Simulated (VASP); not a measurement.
A convergence study with VASP on NiAl (space group no. 221 when undisturbed): a few settings are varied, all else stays as given below, so the limit is that of these other settings. One atom is moved off its site, so that forces are finite.

```xyz
2
Lattice="2.8813 0.0000 0.0000 0.0000 2.8813 0.0000 0.0000 0.0000 2.8813" Properties=species:S:1:pos:R:3 pbc="T T T"
Al     1.4407     1.4407     1.4907
Ni     0.0000     0.0000     0.0000
```

All values below come from LDA (Ceperley-Alder, Perdew-Zunger), VASP's LDA PAW potentials (set 64) (plane waves; VASP). The last row used: 300 eV cut-off, 11×11×11 Γ-centred mesh, Fermi-Dirac smearing of 0.10 eV, potentials Al Ni.

| setting | E (eV/atom) | pressure (GPa) | largest force (eV/Å) | irreducible k-points |
|---|---|---|---|---|
| EDIFF = 1E-01 | -6.0882 | -44.71 | 0.261 | 126 |
| EDIFF = 1E-02 | -6.0807 | -9.08 | 0.267 | 126 |
| EDIFF = 1E-03 | -6.0807 | -9.05 | 0.267 | 126 |
| EDIFF = 1E-04 | -6.0807 | -7.68 | 0.265 | 126 |
| EDIFF = 1E-05 | -6.0807 | -7.81 | 0.265 | 126 |
| EDIFF = 1E-06 | -6.0807 | -7.74 | 0.265 | 126 |
| EDIFF = 1E-07 | -6.0807 | -7.93 | 0.265 | 126 |
| EDIFF = 1E-08 | -6.0807 | -7.93 | 0.265 | 126 |
| EDIFF = 1E-10 | -6.0807 | -7.93 | 0.265 | 126 |

The energy is steady to the digits shown from EDIFF = 1E-02 on, the pressure only from 1E-07 on, and it doesn't approach its limit evenly.

 

Left out are rungs that failed or repeat a setting and relaxations that didn't move; long series are thinned to 24 rows.

The structure is a typed NiAl crystal (space group no. 221). The cell was not relaxed at this level, it is distorted from the ideal structure. The run is not spin-polarised, so no magnetic state was tried. The electron count is odd and the run is not spin-polarised, which forces a metal.
